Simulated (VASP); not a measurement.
Data:

Te is taken in the trigonal space group P3₁21 (No. 152), Pearson symbol hP3. Conventional cell: a = b = 4.5330 Å, c = 5.9454 Å, α = β = 90.00°, γ = 120.00°. Te on 3a is surrounded by 2 Te at 2.886 Å and 4 Te at 3.522 Å (octahedral). (Neighbours: up to the widest gap in distance over summed covalent radii, below 1.35, at either atom.)

All values below come from PBE GGA, VASP's PBE PAW potentials (set 64) (plane waves; VASP). Run with 480 eV cut-off, 6×6×4 Γ-centred mesh, Gaussian smearing of 0.050 eV, potentials Te.

Each relaxation starts from this cell; other phases were not tried.

Problem. The cell is relaxed at 1 GPa. What happens?

Solution. The volume per atom goes from 35.27 to 33.66 Å³ (-4.6 %), and the cell becomes a = b = 4.4211 Å, c = 5.9649 Å, α = β = 90.00°, γ = 120.00°, space group P3_121. The gap on the mesh goes from 0.24 to 0.11 eV.

Problem. The cell is relaxed at 10 GPa. What happens?

Solution. The volume per atom goes from 35.27 to 27.78 Å³ (-21.2 %), and the cell becomes a = 3.9738 Å, b = 3.9738 Å, c = 6.0953 Å, α = 90.00°, β = 90.00°, γ = 120.00°, space group P3_121. The gap on the mesh, 0.24 eV at the start, closes.

Failed runs are left out, and for metals the shear rows, which the mesh's noise covers.

The compound is Te in the trig structure.
